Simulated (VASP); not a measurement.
Computed with LDA (Ceperley-Alder, Perdew-Zunger), VASP's LDA PAW potentials (set 64) (plane waves; VASP).

Input for VASP

**INCAR**
```
EDIFF=1E-6   ! SCF stop (eV)
SYSTEM=HgTe
SIGMA=0.272   ! width (eV)
NELM=100
ISIF=2
LMAXMIX=6   ! l cut-off of mixed one-centre charges
ALGO=Normal   ! blocked Davidson
ISMEAR=1   ! Methfessel-Paxton
PREC=Accurate
LWAVE=F
LCHARG=F
LREAL=F
ENCUT=150
LASPH=T
```

**POSCAR**
```
HgTe
1
    0.0000000000     3.3347290000     3.3347290000
    3.3347290000     0.0000000000     3.3347290000
    3.3347290000     3.3347290000     0.0000000000
Hg Te
1 1
Direct
  0.0000000000   0.0000000000   0.0000000000
  0.2500000000   0.2500000000   0.2500000000
```

### KPOINTS
```
Regular mesh
0
Gamma
8 8 8
0 0 0
```

POTCAR, in this order: Hg Te (LDA.64 set). Program: vasp_std.

The cut-off of 150 eV is far too low for HgTe: the total energy isn't converged, and the pressure is mostly Pulay error, not the crystal's true pressure at this volume. Such an error pulls relaxed volumes low. Gaps are read on the run's mesh, which can miss a band edge. Unless said otherwise, spin-orbit coupling is left out, though it shifts the bands of the heavy elements here.

Q: Estimate the energy per atom (σ→0), pressure, band gap (on the k-mesh).

A: 
```yaml
energy per atom (σ→0): -1.383 eV/atom
band gap (on the k-mesh): none (metal, semimetal or under 0.01 eV)
pressure: -78.31 GPa
```

**OSZICAR**
```
...
DAV:   6    -0.282357414292E+01    0.11851E+01   -0.30951E+00   799   0.198E+01    0.689E+00
DAV:   7    -0.276919777195E+01    0.54376E-01   -0.42521E-01   759   0.514E+00    0.231E+00
DAV:   8    -0.276496872149E+01    0.42291E-02   -0.13163E-02   764   0.758E-01    0.118E+00
DAV:   9    -0.276513866120E+01   -0.16994E-03   -0.25822E-03   834   0.310E-01    0.182E-01
DAV:  10    -0.276507625677E+01    0.62404E-04   -0.27767E-04   799   0.113E-01    0.462E-02
DAV:  11    -0.276507879259E+01   -0.25358E-05   -0.11068E-05   889   0.181E-02    0.150E-02
DAV:  12    -0.276507888845E+01   -0.95853E-07   -0.68213E-07   560   0.484E-03
   1 F= -.27650789E+01 E0= -.27659666E+01  d E =0.266301E-02
```

The structure comes from a computed database's HgTe entry; how it stands against other phases isn't given here. The cell was not relaxed at this level. The run is one of a series of settings (ENCUT = 150, ISMEAR = 1, SIGMA = 0.272, KPOINTS 8×8×8 Γ-centred mesh against the base run), some of them coarse on purpose.
